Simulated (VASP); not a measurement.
Pb (space group P6_3/mmc): the measured cell of entry 1537623 of the Crystallography Open Database is

```yaml
crystal:
  lattice:
    - [3.48000, 0.00000, 0.00000]
    - [-1.74000, 3.01377, 0.00000]
    - [0.00000, 0.00000, 5.59000]
  atoms:
    - { symbol: Pb, position: [0.33333, 0.66667, 0.25000] }
    - { symbol: Pb, position: [0.66667, 0.33333, 0.75000] }
```

These are PBEsol GGA, VASP's PBE PAW potentials (set 64) (plane waves; VASP) values and carry that method's errors. Run with 400 eV cut-off, 14×14×7 Γ-centred mesh, tetrahedra with Blöchl corrections, potentials Pb_d.

The calculation is for a static lattice at zero pressure; the measurement, whose temperature isn't given here, holds thermal and zero-point expansion. The entry's conditions were not checked, so it may have been measured under pressure.

How far does the relaxed conventional cell lie from the measured one?

```json
[
 {"": "a (Å)", "measured": "3.480", "computed": "3.464", "difference": "-0.5 %"},
 {"": "c (Å)", "measured": "5.590", "computed": "5.710", "difference": "+2.2 %"},
 {"": "V (Å³/atom)", "measured": "29.31", "computed": "29.68", "difference": "+1.2 %"}
]
```

The structure comes from a measured Pb entry (P6_3/mmc) of the Crystallography Open Database, whose conditions weren't checked. It was relaxed first. Symmetry was kept, so distortions that lower it aren't found.
